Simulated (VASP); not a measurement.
A convergence study with VASP on HfN (rock salt): a few settings are varied, all else stays as given below, so the limit is that of these other settings. The cell's lengths are 1 % over those of the tabulated start and one atom is moved, so it is off equilibrium.

```yaml
crystal:
  lattice:
    - [0.00000, 2.28260, 2.28260]
    - [2.28260, 0.00000, 2.28260]
    - [2.28260, 2.28260, 0.00000]
  atoms:
    - { symbol: Hf, position: [0.00000, 0.00000, 0.00000] }
    - { symbol: N, position: [0.48673, 0.51327, 0.51327] }
```

Level of theory: PBEsol GGA, VASP's PBE PAW potentials (set 64) (plane waves; VASP). The last row used: ADDGRID = .TRUE., 600 eV cut-off, 15×15×15 Γ-centred mesh, first-order Methfessel-Paxton smearing of 0.10 eV, potentials Hf_pv N.

| setting | E (eV/atom) | pressure (GPa) | largest force (eV/Å) | plane waves |
|---|---|---|---|---|
| ADDGRID = unset, ENCUT = 300, PREC = Low | -11.4636 | -30.94 | 0.600 | 295 |
| ADDGRID = unset, ENCUT = 300, PREC = Normal | -11.4634 | -30.93 | 0.598 | 295 |
| ADDGRID = .TRUE., ENCUT = 300, PREC = Normal | -11.4634 | -30.93 | 0.598 | 295 |
| ADDGRID = .TRUE., ENCUT = 300, PREC = Accurate | [?] | [?] | 0.598 | 295 |
| ADDGRID = unset, ENCUT = 400, PREC = Low | -11.4656 | -15.58 | 0.619 | 445 |
| ADDGRID = unset, ENCUT = 400, PREC = Normal | -11.4653 | -15.57 | 0.616 | 445 |
| ADDGRID = .TRUE., ENCUT = 400, PREC = Normal | -11.4653 | -15.57 | 0.616 | 445 |
| ADDGRID = .TRUE., ENCUT = 400, PREC = Accurate | -11.4643 | -15.63 | 0.616 | 445 |
| ADDGRID = unset, ENCUT = 500, PREC = Low | [?] | -12.65 | 0.618 | 620 |
| ADDGRID = unset, ENCUT = 500, PREC = Normal | -11.4635 | -12.65 | 0.615 | 620 |
| ADDGRID = .TRUE., ENCUT = 500, PREC = Normal | -11.4635 | -12.64 | 0.616 | 620 |
| ADDGRID = .TRUE., ENCUT = 500, PREC = Accurate | -11.4635 | -12.65 | 0.616 | 620 |
| ADDGRID = unset, ENCUT = 600, PREC = Low | -11.4646 | -12.72 | 0.618 | 821 |
| ADDGRID = unset, ENCUT = 600, PREC = Normal | -11.4644 | -12.71 | 0.616 | 821 |
| ADDGRID = .TRUE., ENCUT = 600, PREC = Normal | -11.4644 | -12.71 | 0.616 | 821 |
| ADDGRID = .TRUE., ENCUT = 600, PREC = Accurate | -11.4644 | -12.71 | 0.616 | 821 |

### Question
Fill in the missing entries.

### Answer

- ADDGRID = .TRUE., ENCUT = 300, PREC = Accurate, E (eV/atom): -11.4626
- ADDGRID = .TRUE., ENCUT = 300, PREC = Accurate, pressure (GPa): -30.82
- ADDGRID = unset, ENCUT = 500, PREC = Low, E (eV/atom): -11.4637

Left out are rungs that failed or repeat a setting and relaxations that didn't move; long series are thinned to 24 rows.

The compound is HfN in the rock salt structure. The cell was not relaxed at this level, it is distorted from the ideal structure. The electron count is odd and the run is not spin-polarised, which forces a metal.
